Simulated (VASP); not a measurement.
These are PBE GGA with spin-orbit coupling, VASP's PBE PAW potentials (set 64) (plane waves; VASP) values and carry that method's errors.

VASP input:

### INCAR
```
# general
SYSTEM      =  NaBr
PREC        =  Accurate
ENCUT       =  400   # plane-wave cut-off (eV)
LREAL       =  F   # projection in real space or not
LASPH       =  T   # aspherical one-centre terms

# electronic loop
EDIFF       =  1E-6
NELM        =  100
ALGO        =  Normal   # blocked Davidson
LMAXMIX     =  4   # l cut-off of mixed one-centre charges

# smearing
ISMEAR      =  0   # Gaussian
SIGMA       =  0.05   # width (eV)

# functional
GGA         =  PE
GGA_COMPAT  =  F

# spin
MAGMOM      =  6*0
LSORBIT     =  T

# ions
ISIF        =  2

# output
LWAVE       =  F
LCHARG      =  F
```

POSCAR:
```
NaBr
1
    0.0000000000     2.9850000000     2.9850000000
    2.9850000000     0.0000000000     2.9850000000
    2.9850000000     2.9850000000     0.0000000000
Na Br
1 1
Direct
  0.0000000000   0.0000000000   0.0000000000
  0.5000000000   0.5000000000   0.5000000000
```

KPOINTS:
```
Automatic mesh
0
Gamma
6 6 6
0 0 0
```

POTCAR, in this order: Na_pv Br (PBE.64 set). Program: vasp_ncl.

Problem. Estimate the energy per atom (σ→0), band gap (on the k-mesh).

Solution. 
| Item | Value |
|---|---|
| energy per atom (σ→0) | -3.071 eV/atom |
| band gap (on the k-mesh) | 3.99 eV |

**OSZICAR**
```
...
DAV:   7    -0.613747349617E+01    0.11615E-01   -0.79956E-02   864   0.185E+00    0.713E-01
DAV:   8    -0.613984469755E+01   -0.23712E-02   -0.16335E-03   820   0.422E-01    0.421E-01
DAV:   9    -0.614143117436E+01   -0.15865E-02   -0.25972E-03   740   0.476E-01    0.928E-02
DAV:  10    -0.614142635959E+01    0.48148E-05   -0.38733E-05   848   0.543E-02    0.662E-02
DAV:  11    -0.614147211775E+01   -0.45758E-04   -0.10183E-04   734   0.889E-02    0.188E-02
DAV:  12    -0.614146975799E+01    0.23598E-05   -0.73827E-06   800   0.236E-02    0.798E-03
DAV:  13    -0.614146964455E+01    0.11344E-06   -0.11674E-06   672   0.860E-03
   1 F= -.61414696E+01 E0= -.61414696E+01  d E =-.185854E-12  mag=     0.0000     0.0000    -0.0000
```

The compound is NaBr in the rock salt structure. The cell was not relaxed at this level.
